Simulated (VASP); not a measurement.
Output of a VASP run:

### OSZICAR
```
       N       E                     dE             d eps       ncg     rms          rms(c)
DAV:   1     0.228177971494E+03    0.22818E+03   -0.16082E+04  4776   0.126E+03
DAV:   2    -0.150335305872E+02   -0.24321E+03   -0.23467E+03  5336   0.339E+02
DAV:   3    -0.309575869954E+02   -0.15924E+02   -0.15765E+02  5502   0.942E+01
DAV:   4    -0.311760949892E+02   -0.21851E+00   -0.21800E+00  5592   0.112E+01
DAV:   5    -0.311816291101E+02   -0.55341E-02   -0.55304E-02  5614   0.166E+00    0.119E+01
DAV:   6    -0.288242789796E+02    0.23574E+01   -0.92688E+00  5452   0.254E+01    0.557E+00
DAV:   7    -0.287768509243E+02    0.47428E-01   -0.93515E-01  5194   0.775E+00    0.347E+00
DAV:   8    -0.287533957988E+02    0.23455E-01   -0.19194E-01  5472   0.333E+00    0.910E-01
DAV:   9    -0.287480255990E+02    0.53702E-02   -0.29787E-02  5192   0.163E+00    0.372E-01
DAV:  10    -0.287485540631E+02   -0.52846E-03   -0.39994E-03  5580   0.541E-01    0.171E-01
DAV:  11    -0.287485967004E+02   -0.42637E-04   -0.68591E-04  5230   0.229E-01    0.409E-02
DAV:  12    -0.287486326579E+02   -0.35958E-04   -0.80566E-05  5016   0.950E-02    0.139E-02
DAV:  13    -0.287486419345E+02   -0.92765E-05   -0.15476E-05  5354   0.369E-02    0.609E-03
DAV:  14    -0.287486425637E+02   -0.62919E-06   -0.67951E-07  3584   0.731E-03
   1 F= -.28748643E+02 E0= -.28748643E+02  d E =-.775870E-13  mag=     0.0000    -0.0000     0.0000
```

OUTCAR:
```
------------------------ aborting loop because EDIFF is reached ----------------------------------------
  FORCE on cell =-STRESS in cart. coord.  units (eV):
  Direction    XX          YY          ZZ          XY          YZ          ZX
  --------------------------------------------------------------------------------------
  Total        0.9421241      0.9421241     -3.1928262      0.0000000     -0.0000004      0.0000000
  in kB       24.2827491     24.2827504    -82.2934051      0.0000000     -0.0000098      0.0000000
  external PRESSURE =     -11.2426352 kB  Pullay stress =       0.0000000 kB
  volume of cell :       62.16
      direct lattice vectors                 reciprocal lattice vectors
     2.527711000  1.459375000  2.808506000     0.197807423  0.114204166  0.118687051
    -2.527711000  1.459375000  2.808506000    -0.197807423  0.114204166  0.118687051
     0.000000000 -2.918749000  2.808506000     0.000000000 -0.228408332  0.118687092
 POSITION                                       TOTAL-FORCE (eV/Angst)
 -----------------------------------------------------------------------------------
      0.00000      0.00000      8.40900         0.000000      0.000000      0.012117
      0.00000      0.00000      4.83717         0.000000     -0.000000     -0.065242
      0.00000     -1.23931      4.85655         0.000000     -2.012353      0.017708
      1.07328      0.61966      4.85655         1.742749      1.006177      0.017708
     -1.07328      0.61966      4.85655        -1.742749      1.006177      0.017708
 -----------------------------------------------------------------------------------
    total drift:                               -0.000000      0.000003     -0.001427
  FREE ENERGIE OF THE ION-ELECTRON SYSTEM (eV)
  ---------------------------------------------------
  free  energy   TOTEN  =       -28.7486425637 eV

  energy  without entropy=      -28.7486425637  energy(sigma->0) =      -28.74864256

 total charge

# of ion       s       p       d       tot
------------------------------------------
    1        0.125   0.097   9.400   9.622
    2        1.234   2.629   0.000   3.863
    3        1.614   3.508   0.000   5.122
    4        1.614   3.508   0.000   5.122
    5        1.614   3.508   0.000   5.122
--------------------------------------------------
tot          6.201  13.250   9.400  28.851

 magnetization (x)

# of ion       s       p       d       tot
------------------------------------------
    1       -0.000   0.000   0.000   0.000
    2       -0.000   0.000   0.000   0.000
    3        0.000   0.000   0.000   0.000
    4       -0.000  -0.000   0.000  -0.000
    5       -0.000  -0.000   0.000  -0.000
--------------------------------------------------
tot         -0.000  -0.000   0.000  -0.000

 magnetization (y)

# of ion       s       p       d       tot
------------------------------------------
    1       -0.000   0.000   0.000   0.000
    2        0.000   0.000   0.000   0.000
    3        0.000   0.000   0.000   0.000
    4        0.000   0.000   0.000   0.000
    5       -0.000  -0.000   0.000  -0.000
--------------------------------------------------
tot         -0.000   0.000   0.000  -0.000

 magnetization (z)

# of ion       s       p       d       tot
------------------------------------------
    1        0.000   0.000   0.000   0.000
    2        0.000   0.000   0.000   0.000
    3        0.000   0.000   0.000   0.000
...
```
(Selected blocks of OUTCAR.)

**POSCAR**
```
AgNO3
1
    2.5277110000     1.4593750000     2.8085060000
   -2.5277110000     1.4593750000     2.8085060000
    0.0000000000    -2.9187490000     2.8085060000
Ag N O
1 1 3
Direct
  0.9980400000   0.9980400000   0.9980400000
  0.5741100000   0.5741100000   0.5741100000
  0.4348750000   0.4348750000   0.8594800000
  0.8594800000   0.4348750000   0.4348750000
  0.4348750000   0.8594800000   0.4348750000
```

Reconstruct the remaining input files.

This is not unique; one that fits is the input of the run itself, PBEsol GGA with spin-orbit coupling, plane waves, VASP's PBE PAW potentials (set 64).

### INCAR
```
! general
SYSTEM        = AgNO3
PREC          = Accurate
ENCUT         = 400   ! plane-wave cut-off (eV)
LREAL         = .False.
LASPH         = .True.   ! aspherical one-centre terms

! electronic loop
EDIFF         = 1E-6
NELM          = 100   ! most electronic steps
ALGO          = Normal   ! blocked Davidson
LMAXMIX       = 4   ! l cut-off of mixed one-centre charges

! smearing
ISMEAR        = -1
SIGMA         = 0.01

! functional
GGA           = PS
GGA_COMPAT    = .False.

! spin
MAGMOM        = 0.0 0.0 0.0 0.0 0.0 0.0 0.0 0.0 0.0 0.0 0.0 0.0 0.0 0.0 0.0
LSORBIT       = .True.
LNONCOLLINEAR = .True.

! ions
ISIF          = 2   ! forces and stress, cell fixed

! output
LWAVE         = .False.
LCHARG        = .False.
LORBIT        = 11   ! lm-projected
```

File KPOINTS:
```
Automatic mesh
0
Gamma
6 6 6
0 0 0
```

POTCAR, in this order: Ag N O (PBE.64 set). Program: vasp_ncl.

At this cut-off the stress carries a Pulay error, which pulls relaxed volumes low.

The structure is a computed database's AgNO3 entry (R3m) with its cell scaled, atoms included, so it isn't at equilibrium: the N–O bonds are short (1.24 Å) and the forces on O large. How it stands against other phases isn't given here. The cell was not relaxed at this level. The run is one of a series of settings (GGA_COMPAT = .FALSE., LNONCOLLINEAR = .TRUE., LSORBIT = .TRUE., MAGMOM = 0.0 0.0 0.0 0.0 0.0 0.0 0.0 0.0 0.0 0.0 0.0 0.0 0.0 0.0 0.0, program vasp_ncl against the base run), some of them coarse on purpose.
